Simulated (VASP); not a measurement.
Here is the system:

```
CELL_PARAMETERS angstrom
      0.00000     3.27326     3.22390
      3.23983     0.00000     3.22390
      3.23983     3.27326     0.00000
ATOMIC_POSITIONS crystal
  Mg 0.25000 0.25000 0.25000
  Mg 0.75000 0.75000 0.75000
  Ge 0.98758 0.01242 0.01242
```

These are PBE GGA, VASP's PBE PAW potentials (set 64) (plane waves; VASP) values and carry that method's errors. Run with 400 eV cut-off, 5×5×5 Γ-centred mesh, Gaussian smearing of 0.050 eV, potentials Mg Ge_d.

Task: Predict the energy per atom (σ→0), pressure.

Result: 
```json
{
 "energy per atom (σ→0)": "-2.756 eV/atom",
 "pressure": "-1.79 GPa"
}
```

The compound is Mg2Ge in the antifluorite structure. The cell was not relaxed at this level, atoms are displaced from their ideal sites.
